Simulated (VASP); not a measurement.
All values below come from MS2 meta-GGA, VASP's PBE PAW potentials (set 64) (plane waves; VASP).

The input files of a VASP run:

File KPOINTS:
```
Automatic mesh
0
Gamma
11 11 11
0 0 0
```

**INCAR**
```
SYSTEM = HgS
PREC = Accurate; ENCUT = 520; LREAL = .FALSE.
LASPH = .TRUE.
EDIFF = 1E-7; NELM = 100; ALGO = Normal
LMAXMIX = 6; LMIXTAU = .TRUE.
ISMEAR = 1; SIGMA = 0.1
METAGGA = MS2
ISIF = 2
LWAVE = .FALSE.; LCHARG = .FALSE.
```

**POSCAR**
```
HgS
1
    0.0000000000     2.9646484885     2.9646484885
    2.9646484885     0.0000000000     2.9646484885
    2.9646484885     2.9646484885     0.0000000000
Hg S
1 1
Direct
  0.0000000000   0.0000000000   0.0000000000
  0.2500000000   0.2500000000   0.2500000000
```

POTCAR, in this order: Hg S (PBE.64 set). Program: vasp_std.

Output of the run:

**OSZICAR**
```
       N       E                     dE             d eps       ncg     rms          rms(c)
DAV:   1     0.114283675795E+03    0.11428E+03   -0.85077E+03  1472   0.122E+03
DAV:   2    -0.207428074485E+01   -0.11636E+03   -0.10954E+03  1596   0.276E+02
DAV:   3    -0.754354714866E+01   -0.54693E+01   -0.54342E+01  1801   0.645E+01
DAV:   4    -0.758612831116E+01   -0.42581E-01   -0.42563E-01  1551   0.595E+00
DAV:   5    -0.758666095184E+01   -0.53264E-03   -0.53263E-03  1781   0.644E-01    0.193E+01
DAV:   6     0.112120898410E+02    0.18799E+02   -0.24558E+01  1461   0.802E+01    0.887E+00
DAV:   7     0.992700773067E+01   -0.12851E+01   -0.12801E+00  1501   0.114E+01    0.662E+00
DAV:   8     0.100677695828E+02    0.14076E+00   -0.41850E+00  1456   0.310E+01    0.658E+00
DAV:   9     0.100264563564E+02   -0.41313E-01   -0.23459E+00  1456   0.254E+01    0.988E-01
DAV:  10     0.101861179049E+02    0.15966E+00   -0.21894E-01  1456   0.653E+00    0.132E+00
DAV:  11     0.101396861513E+02   -0.46432E-01   -0.26629E-02  1466   0.273E+00    0.383E-01
DAV:  12     0.101405728476E+02    0.88670E-03   -0.45571E-03  1526   0.797E-01    0.286E-01
DAV:  13     0.101376788973E+02   -0.28940E-02   -0.60958E-04  1531   0.364E-01    0.136E-01
DAV:  14     0.101368620066E+02   -0.81689E-03   -0.71535E-04  1486   0.377E-01    0.521E-02
DAV:  15     0.101369316396E+02    0.69633E-04   -0.15601E-04  1476   0.148E-01    0.414E-02
DAV:  16     0.101368448537E+02   -0.86786E-04   -0.49379E-05  1491   0.976E-02    0.234E-02
DAV:  17     0.101368356805E+02   -0.91732E-05   -0.99459E-06  1641   0.395E-02    0.105E-02
DAV:  18     0.101368317104E+02   -0.39701E-05   -0.13867E-06  1521   0.130E-02    0.433E-03
DAV:  19     0.101368283216E+02   -0.33888E-05   -0.10408E-06  1461   0.138E-02    0.275E-03
DAV:  20     0.101368289840E+02    0.66240E-06   -0.12102E-07  1116   0.540E-03    0.145E-03
DAV:  21     0.101368288040E+02   -0.17993E-06   -0.45047E-08   773   0.283E-03    0.653E-04
DAV:  22     0.101368291571E+02    0.35303E-06   -0.23441E-08   743   0.228E-03    0.271E-04
DAV:  23     0.101368291325E+02   -0.24613E-07   -0.11480E-09   743   0.427E-04
   1 F= 0.10136829E+02 E0= 0.10136783E+02  d E =0.137796E-03
```

OUTCAR:
```
------------------------ aborting loop because EDIFF is reached ----------------------------------------
  FORCE on cell =-STRESS in cart. coord.  units (eV):
  Direction    XX          YY          ZZ          XY          YZ          ZX
  --------------------------------------------------------------------------------------
  Total       -0.0056244     -0.0056244     -0.0056244      0.0000000      0.0000000     -0.0000000
  in kB       -0.1729159     -0.1729159     -0.1729159      0.0000000      0.0000000     -0.0000000
  external PRESSURE =      -0.1729159 kB  Pullay stress =       0.0000000 kB
  volume of cell :       52.11
      direct lattice vectors                 reciprocal lattice vectors
     0.000000000  2.964648488  2.964648488    -0.168654059  0.168654059  0.168654059
     2.964648488  0.000000000  2.964648488     0.168654059 -0.168654059  0.168654059
     2.964648488  2.964648488  0.000000000     0.168654059  0.168654059 -0.168654059
 POSITION                                       TOTAL-FORCE (eV/Angst)
 -----------------------------------------------------------------------------------
      0.00000      0.00000      0.00000        -0.000000     -0.000000     -0.000000
      1.48232      1.48232      1.48232         0.000000      0.000000      0.000000
 -----------------------------------------------------------------------------------
    total drift:                                0.000004      0.000004      0.000004
  FREE ENERGIE OF THE ION-ELECTRON SYSTEM (eV)
  ---------------------------------------------------
  free  energy   TOTEN  =        10.1368291325 eV

  energy  without entropy=       10.1366913365  energy(sigma->0) =       10.13678320
```
(Selected blocks of OUTCAR.)

File OUTCAR:
```
 val. band max:        1.5334312483   @ k =   0.0000   0.0000   0.0000

 cond. band min:       2.1792804237   @ k =   0.0909   0.0000   0.0000


 Fermi energy:         1.5366813040

 k-point     1 :       0.0000    0.0000    0.0000
  band No.  band energies     occupation
      1     -12.0574      2.00000
      2      -5.3131      2.00000
      3      -5.3131      2.00000
      4      -5.3131      2.00000
      5      -4.4366      2.00000
      6      -4.4366      2.00000
      7       1.2257      2.00010
      8       1.5334      1.05504
      9       1.5334      1.05498
     10       1.5334      1.05498
     11       7.8694      0.00000
     12       7.8694      0.00000
     13       7.8694      0.00000

 k-point     2 :       0.0909    0.0000    0.0000
  band No.  band energies     occupation
      1     -12.0215      2.00000
      2      -5.2996      2.00000
      3      -5.2937      2.00000
      4      -5.2937      2.00000
      5      -4.4381      2.00000
      6      -4.4381      2.00000
      7       0.4665      2.00000
      8       1.4549      1.98897
      9       1.4549      1.98895
     10       2.1793     -0.00000
     11       7.5899      0.00000
     12       7.9824      0.00000
     13       7.9824      0.00000

 k-point     3 :       0.1818    0.0000    0.0000
  band No.  band energies     occupation
      1     -11.9238      2.00000
      2      -5.2437      2.00000
      3      -5.2437      2.00000
      4      -5.2392      2.00000
      5      -4.4378      2.00000
      6      -4.4378      2.00000
      7      -0.5264      2.00000
      8       1.2505      2.00040
      9       1.2505      2.00040
     10       2.7989     -0.00000
     11       7.2820      0.00000
     12       8.2460      0.00000
     13       8.2461      0.00000

 k-point     4 :       0.2727    0.0000    0.0000
  band No.  band energies     occupation
      1     -11.7927      2.00000
      2      -5.1845      2.00000
      3      -5.1844      2.00000
...
```

Unless said otherwise, spin-orbit coupling is left out, though it shifts the bands of the heavy elements here.

The compound is HgS in the zinc blende structure, metacinnabar; cinnabar is the stable form. It was relaxed first.
